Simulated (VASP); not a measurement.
Consider the following.

```yaml
crystal:
  lattice:
    - [-2.05378, 2.05378, 6.81098]
    - [2.05378, -2.05378, 6.81098]
    - [2.05378, 2.05378, -6.81098]
  atoms:
    - { symbol: Ba, position: [0.00000, 0.00000, 0.00000] }
    - { symbol: Zn, position: [0.75000, 0.25000, 0.50000] }
    - { symbol: Zn, position: [0.25000, 0.75000, 0.50000] }
    - { symbol: As, position: [0.63861, 0.63861, 0.00000] }
    - { symbol: As, position: [0.36139, 0.36139, 0.00000] }
```

These are PBE GGA, VASP's PBE PAW potentials (set 64) (plane waves; VASP) values and carry that method's errors. Numerical set-up: 400 eV cut-off, 10×10×10 Γ-centred mesh, first-order Methfessel-Paxton smearing of 0.10 eV, potentials Ba_sv Zn As.

Problem. Give the stress tensor in GPa (positive for a compressed cell).

Solution. 
```
2.28  0.00  0.00
0.00  2.28  0.00
0.00  0.00  1.84
```
The pressure is its mean diagonal, 2.13 GPa.

The structure comes from a computed database's BaZn2As2 entry (I4/mmm); how it stands against other phases isn't given here. The cell was not relaxed at this level.
